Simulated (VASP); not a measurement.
Method: LDA (Ceperley-Alder, Perdew-Zunger), VASP's LDA PAW potentials (set 64) (plane waves; VASP 6.6.1).

Input for VASP

File KPOINTS:
```
Automatic mesh
0
Gamma
  11 11 11
```

### POSCAR
```
Sb
1.0
  3.7022301280  -2.1055516303  -0.0544181552
  3.7022301280   2.1055516303  -0.0544181552
  2.5556352649   0.0000000000   3.4075713655
Sb
2
Cart
  2.4043789753   0.0000000000   0.7963185892
  7.5557165456  -0.0000000000   2.5024164659
```

**INCAR**
```
ALGO = Normal
EDIFF = 1E-6
EDIFFG = -0.02
ENCUT = 500
IBRION = 2
ISIF = 3
ISMEAR = 1
LASPH = .True.
LCHARG = .False.
LMAXMIX = 4
LREAL = .False.
LWAVE = .False.
NELM = 100
NSW = 40
PREC = Accurate
PSTRESS = 100
SIGMA = 0.1
SYSTEM = Sb
```

POTCAR, in this order: Sb (LDA.64 set). Program: vasp_std.

The resulting files:

File OSZICAR:
```
...
DAV:   9    -0.956455862666E+01   -0.23021E-05   -0.71611E-06  3445   0.209E-02    0.631E-03
DAV:  10    -0.956455830059E+01    0.32607E-06   -0.11848E-06  1638   0.690E-03
   1 F= -.62121640E+01 E0= -.62122513E+01  d E =-.621216E+01
       N       E                     dE             d eps       ncg     rms          rms(c)
DAV:   1    -0.933339130010E+01    0.23117E+00   -0.59991E+00  2845   0.143E+01    0.239E+00
DAV:   2    -0.919843810986E+01    0.13495E+00   -0.12069E-01  2830   0.260E+00    0.129E+00
DAV:   3    -0.912878705106E+01    0.69651E-01   -0.12985E-01  2706   0.200E+00    0.422E-01
DAV:   4    -0.912860034076E+01    0.18671E-03   -0.15818E-03  3066   0.367E-01    0.335E-01
DAV:   5    -0.912818698783E+01    0.41335E-03   -0.24713E-04  3069   0.114E-01    0.339E-02
DAV:   6    -0.912818738772E+01   -0.39989E-06   -0.16452E-05  2895   0.323E-02    0.909E-03
DAV:   7    -0.912818699668E+01    0.39104E-06   -0.91787E-07  1496   0.730E-03
   2 F= -.61676031E+01 E0= -.61678192E+01  d E =0.445609E-01
       N       E                     dE             d eps       ncg     rms          rms(c)
DAV:   1    -0.950531275104E+01   -0.37713E+00   -0.18753E+00  2857   0.770E+00    0.131E+00
DAV:   2    -0.946177529149E+01    0.43537E-01   -0.41102E-02  2873   0.158E+00    0.737E-01
DAV:   3    -0.943934290336E+01    0.22432E-01   -0.44183E-02  2795   0.115E+00    0.209E-01
DAV:   4    -0.943927430377E+01    0.68600E-04   -0.48067E-04  2895   0.199E-01    0.161E-01
DAV:   5    -0.943914761934E+01    0.12668E-03   -0.79533E-05  3004   0.646E-02    0.728E-03
DAV:   6    -0.943914772987E+01   -0.11053E-06   -0.76078E-06  2856   0.209E-02
   3 F= -.62573308E+01 E0= -.62573174E+01  d E =-.451668E-01
       N       E                     dE             d eps       ncg     rms          rms(c)
DAV:   1    -0.943582270161E+01    0.33249E-02   -0.42698E-04  2817   0.117E-01    0.193E-02
DAV:   2    -0.943581249437E+01    0.10207E-04   -0.92188E-06  2808   0.231E-02    0.107E-02
DAV:   3    -0.943580729561E+01    0.51988E-05   -0.10164E-05  2775   0.174E-02    0.331E-03
DAV:   4    -0.943580727869E+01    0.16917E-07   -0.99108E-08  1331   0.303E-03
   4 F= -.62573415E+01 E0= -.62573336E+01  d E =-.451775E-01
       N       E                     dE             d eps       ncg     rms          rms(c)
DAV:   1    -0.943019770432E+01    0.56096E-02   -0.10154E-01  2916   0.204E+00    0.867E-02
DAV:   2    -0.943029347783E+01   -0.95774E-04   -0.29412E-03  2884   0.451E-01    0.544E-02
DAV:   3    -0.943019576051E+01    0.97717E-04   -0.17261E-04  3018   0.870E-02    0.129E-02
DAV:   4    -0.943019070832E+01    0.50522E-05   -0.11924E-05  3144   0.225E-02    0.119E-02
DAV:   5    -0.943019041741E+01    0.29091E-06   -0.50981E-07  1451   0.567E-03
   5 F= -.62622373E+01 E0= -.62623498E+01  d E =-.489575E-02
       N       E                     dE             d eps       ncg     rms          rms(c)
DAV:   1    -0.940715726018E+01    0.23033E-01   -0.93057E-01  2966   0.613E+00    0.259E-01
DAV:   2    -0.940805354638E+01   -0.89629E-03   -0.26729E-02  2882   0.136E+00    0.162E-01
DAV:   3    -0.940717628049E+01    0.87727E-03   -0.16826E-03  2927   0.270E-01    0.393E-02
DAV:   4    -0.940715666967E+01    0.19611E-04   -0.55156E-05  3451   0.561E-02    0.365E-02
DAV:   5    -0.940715442584E+01    0.22438E-05   -0.39813E-06  2844   0.145E-02    0.801E-03
DAV:   6    -0.940715430172E+01    0.12412E-06   -0.16565E-07  1450   0.366E-03
   6 F= -.62706144E+01 E0= -.62707675E+01  d E =-.132729E-01
       N       E                     dE             d eps       ncg     rms          rms(c)
DAV:   1    -0.933816459363E+01    0.68990E-01   -0.38710E+00  3007   0.123E+01    0.583E-01
DAV:   2    -0.934360272389E+01   -0.54381E-02   -0.11340E-01  2999   0.277E+00    0.316E-01
DAV:   3    -0.934084504311E+01    0.27577E-02   -0.45211E-03  2939   0.473E-01    0.807E-02
DAV:   4    -0.934075083650E+01    0.94207E-04   -0.16260E-04  3344   0.966E-02    0.611E-02
DAV:   5    -0.934074499024E+01    0.58463E-05   -0.70458E-06  2885   0.214E-02    0.108E-02
DAV:   6    -0.934074474018E+01    0.25005E-06   -0.20524E-07  1609   0.404E-03
   7 F= -.62664727E+01 E0= -.62663447E+01  d E =-.913112E-02
       N       E                     dE             d eps       ncg     rms          rms(c)
DAV:   1    -0.938760419253E+01   -0.46859E-01   -0.17620E+00  3005   0.825E+00    0.364E-01
DAV:   2    -0.939053987324E+01   -0.29357E-02   -0.56750E-02  2901   0.192E+00    0.268E-01
DAV:   3    -0.938941493954E+01    0.11249E-02   -0.17139E-03  3155   0.311E-01    0.769E-02
DAV:   4    -0.938926908649E+01    0.14585E-03   -0.22406E-04  2931   0.922E-02    0.293E-02
DAV:   5    -0.938926634132E+01    0.27452E-05   -0.73093E-06  2891   0.223E-02    0.354E-03
DAV:   6    -0.938926626420E+01    0.77120E-07   -0.47168E-07  1552   0.528E-03
   8 F= -.62722375E+01 E0= -.62722445E+01  d E =-.148960E-01
       N       E                     dE             d eps       ncg     rms          rms(c)
DAV:   1    -0.946909836608E+01   -0.79832E-01   -0.33239E-01  2786   0.343E+00    0.439E-01
DAV:   2    -0.946462290221E+01    0.44755E-02   -0.80927E-03  2941   0.717E-01    0.254E-01
DAV:   3    -0.946199718349E+01    0.26257E-02   -0.49014E-03  2675   0.392E-01    0.714E-02
DAV:   4    -0.946199117380E+01    0.60097E-05   -0.57239E-05  3103   0.687E-02    0.493E-02
DAV:   5    -0.946198050197E+01    0.10672E-04   -0.53608E-06  2861   0.184E-02    0.694E-03
DAV:   6    -0.946198027868E+01    0.22329E-06   -0.36939E-07  1439   0.506E-03
   9 F= -.62670348E+01 E0= -.62670314E+01  d E =0.520268E-02
       N       E                     dE             d eps       ncg     rms          rms(c)
DAV:   1    -0.941488064382E+01    0.47100E-01   -0.18228E-01  2787   0.256E+00    0.325E-01
DAV:   2    -0.941246762179E+01    0.24130E-02   -0.42673E-03  2976   0.520E-01    0.186E-01
DAV:   3    -0.941105822142E+01    0.14094E-02   -0.25751E-03  2696   0.284E-01    0.535E-02
DAV:   4    -0.941105497847E+01    0.32429E-05   -0.29291E-05  3142   0.495E-02    0.376E-02
DAV:   5    -0.941104925007E+01    0.57284E-05   -0.25132E-06  2710   0.129E-02    0.682E-03
DAV:   6    -0.941104908977E+01    0.16030E-06   -0.15405E-07  1373   0.344E-03
  10 F= -.62730989E+01 E0= -.62730993E+01  d E =-.861404E-03
       N       E                     dE             d eps       ncg     rms          rms(c)
DAV:   1    -0.941062987883E+01    0.41937E-03   -0.99594E-06  2827   0.190E-02    0.236E-03
DAV:   2    -0.941062975290E+01    0.12593E-06   -0.22170E-07  1349   0.391E-03
  11 F= -.62730989E+01 E0= -.62730995E+01  d E =-.861404E-03
       N       E                     dE             d eps       ncg     rms          rms(c)
DAV:   1    -0.940950402492E+01    0.11259E-02   -0.87957E-03  3048   0.585E-01    0.237E-02
DAV:   2    -0.940952190126E+01   -0.17876E-04   -0.25787E-04  2900   0.135E-01    0.135E-02
DAV:   3    -0.940951887429E+01    0.30270E-05   -0.55881E-06  3350   0.191E-02    0.355E-03
DAV:   4    -0.940951871989E+01    0.15440E-06   -0.24243E-07  1528   0.372E-03
  12 F= -.62732686E+01 E0= -.62732439E+01  d E =-.169729E-03
       N       E                     dE             d eps       ncg     rms          rms(c)
DAV:   1    -0.940580037631E+01    0.37185E-02   -0.79346E-02  3056   0.175E+00    0.717E-02
DAV:   2    -0.940596438062E+01   -0.16400E-03   -0.23266E-03  2900   0.406E-01    0.405E-02
DAV:   3    -0.940593864895E+01    0.25732E-04   -0.47920E-05  3397   0.569E-02    0.107E-02
DAV:   4    -0.940593729510E+01    0.13539E-05   -0.22203E-06  2492   0.109E-02    0.430E-03
DAV:   5    -0.940593728578E+01    0.93203E-08   -0.13311E-07  1444   0.306E-03
  13 F= -.62735418E+01 E0= -.62734405E+01  d E =-.442910E-03
```

File OUTCAR:
```
------------------------ aborting loop because EDIFF is reached ----------------------------------------
  FORCE on cell =-STRESS in cart. coord.  units (eV):
  Direction    XX          YY          ZZ          XY          YZ          ZX
  --------------------------------------------------------------------------------------
  Total        3.1465466      3.1362078      3.1373472      0.0000000     -0.0000000      0.0034187
  in kB      100.4517682    100.1217055    100.1580802      0.0000000     -0.0000000      0.1091415
  external PRESSURE =       0.2438513 kB  Pullay stress =     100.0000000 kB
  volume of cell :       50.19
      direct lattice vectors                 reciprocal lattice vectors
     3.596444258 -2.066218614 -0.065534341     0.137172229 -0.241987947 -0.101743961
     3.596444258  2.066218614 -0.065534341     0.137172229  0.241987947 -0.101743961
     2.471266276 -0.000000000  3.331785993     0.005396200  0.000000000  0.296136833
 POSITION                                       TOTAL-FORCE (eV/Angst)
 -----------------------------------------------------------------------------------
      2.40695     -0.00000      0.79717         0.007769     -0.000000      0.002573
      7.25720     -0.00000      2.40355        -0.007769      0.000000     -0.002573
 -----------------------------------------------------------------------------------
    total drift:                                0.000000     -0.000000      0.000000
  FREE ENERGIE OF THE ION-ELECTRON SYSTEM (eV)
  ---------------------------------------------------
  free  energy   TOTEN  =        -9.4059372858 eV

  energy  without entropy=       -9.4056333069  energy(sigma->0) =       -9.40583596
  enthalpy is  TOTEN    =        -6.2735418073 eV   P V=        3.1323954785

 reached required accuracy - stopping structural energy minimisation
```
(Selected blocks of OUTCAR.)

File CONTCAR:
```
Sb
   1.00000000000000
     3.5964442577330691   -2.0662186140649177   -0.0655343412785261
     3.5964442577330691    2.0662186140649177   -0.0655343412785263
     2.4712662760937558   -0.0000000000000000    3.3317859927010818
  Sb
     2
Direct
     0.2490595716835891    0.2490595716835891    0.2490595709410840
     0.7509404283164112    0.7509404283164112    0.7509404290589160
```

Energy and stress use the plane-wave basis of the starting cell.

The crystal is elemental Sb, started in the A7 structure. This run relaxes it under an external pressure of 10 GPa, where real Sb has already left A7 for another structure. It ends almost simple cubic, and the leftover forces still point that way, so the small distortion that remains depends on the force threshold and isn't converged. Symmetry was kept, so distortions that lower it aren't found.
